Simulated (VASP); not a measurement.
Data:

```
SnO2
1.0
    4.77018     0.00000     0.00000
    0.00000     4.77018     0.00000
    0.00000     0.00000     3.21980
Sn O
2 4
Direct
  0.00000   0.00000   0.00000
  0.50000   0.50000   0.50000
  0.30638   0.30638   0.00000
  0.80638   0.19362   0.50000
  0.19362   0.80638   0.50000
  0.69362   0.69362   0.00000
```

Level of theory: PBEsol GGA, VASP's PBE PAW potentials (set 64) (plane waves; VASP). Run with 600 eV cut-off, 8×8×10 Γ-centred mesh, Gaussian smearing of 0.050 eV, potentials Sn_d O.

Unless said otherwise, spin-orbit coupling is left out, though it shifts the bands of the heavy elements here.

Each row applies one change to this cell, which was relaxed at other settings and keeps the small stress of the first row; at a fixed cut-off the stress holds a Pulay part, so it need not integrate to ΔE exactly. Stress is in GPa, positive when the cell is compressed; gaps are those on the k-mesh, and 0.00 means metallic.

```csv
change,ΔE (meV/atom),σxx,σyy,σzz,"largest shear component, with its sign (GPa)",largest force (eV/Å),gap (eV)
none,0.0,-0.04,-0.04,-0.35,0.00,0.014,0.88
biaxial strain of +0.5 % in the xy plane with the ions relaxed,0.5,-1.94,-1.94,-1.77,0.00,0.000,0.78
biaxial strain of -0.5 % in the xy plane with the ions relaxed,1.0,1.96,1.96,1.07,0.00,0.003,0.97
biaxial strain of +1.0 % in the xy plane with the ions relaxed,2.4,-3.72,-3.72,-3.07,0.00,0.001,0.70
biaxial strain of -1.0 % in the xy plane with the ions relaxed,3.6,4.10,4.10,2.64,0.00,0.000,1.07
biaxial strain of +1.5 % in the xy plane with the ions relaxed,5.7,-5.38,-5.38,-4.30,0.00,0.004,0.61
biaxial strain of -1.5 % in the xy plane with the ions relaxed,(withheld),(withheld),(withheld),(withheld),(withheld),(withheld),(withheld)
biaxial strain of +2.0 % in the xy plane with the ions relaxed,10.2,-6.91,-6.91,-5.44,0.00,0.000,0.54
biaxial strain of -2.0 % in the xy plane with the ions relaxed,(withheld),(withheld),(withheld),(withheld),(withheld),(withheld),(withheld)
biaxial strain of +2.5 % in the xy plane with the ions relaxed,15.9,-8.35,-8.35,-6.51,0.00,0.000,0.47
biaxial strain of -2.5 % in the xy plane with the ions relaxed,21.5,11.29,11.29,7.94,0.00,0.000,1.39
biaxial strain of +3.0 % in the xy plane with the ions relaxed,22.6,-9.67,-9.67,-7.53,0.00,0.000,0.40
biaxial strain of -3.0 % in the xy plane with the ions relaxed,31.1,13.95,13.95,9.92,0.00,0.000,1.50
```

Problem. Complete the blanks.

Solution. 
- biaxial strain of -2.0 % in the xy plane with the ions relaxed, ΔE (meV/atom): 13.7
- biaxial strain of -2.0 % in the xy plane with the ions relaxed, σxx: 8.76
- biaxial strain of -2.0 % in the xy plane with the ions relaxed, σyy: 8.76
- biaxial strain of -2.0 % in the xy plane with the ions relaxed, σzz: 6.06
- biaxial strain of -2.0 % in the xy plane with the ions relaxed, largest shear component, with its sign (GPa): 0.00
- biaxial strain of -2.0 % in the xy plane with the ions relaxed, largest force (eV/Å): 0.001
- biaxial strain of -2.0 % in the xy plane with the ions relaxed, gap (eV): 1.28
- biaxial strain of -1.5 % in the xy plane with the ions relaxed, ΔE (meV/atom): 7.8
- biaxial strain of -1.5 % in the xy plane with the ions relaxed, σxx: 6.37
- biaxial strain of -1.5 % in the xy plane with the ions relaxed, σyy: 6.37
- biaxial strain of -1.5 % in the xy plane with the ions relaxed, σzz: 4.30
- biaxial strain of -1.5 % in the xy plane with the ions relaxed, largest shear component, with its sign (GPa): 0.00
- biaxial strain of -1.5 % in the xy plane with the ions relaxed, largest force (eV/Å): 0.000
- biaxial strain of -1.5 % in the xy plane with the ions relaxed, gap (eV): 1.17

Failed runs are left out, and for metals the shear rows, which the mesh's noise covers.

The compound is SnO2 in the rutile structure.
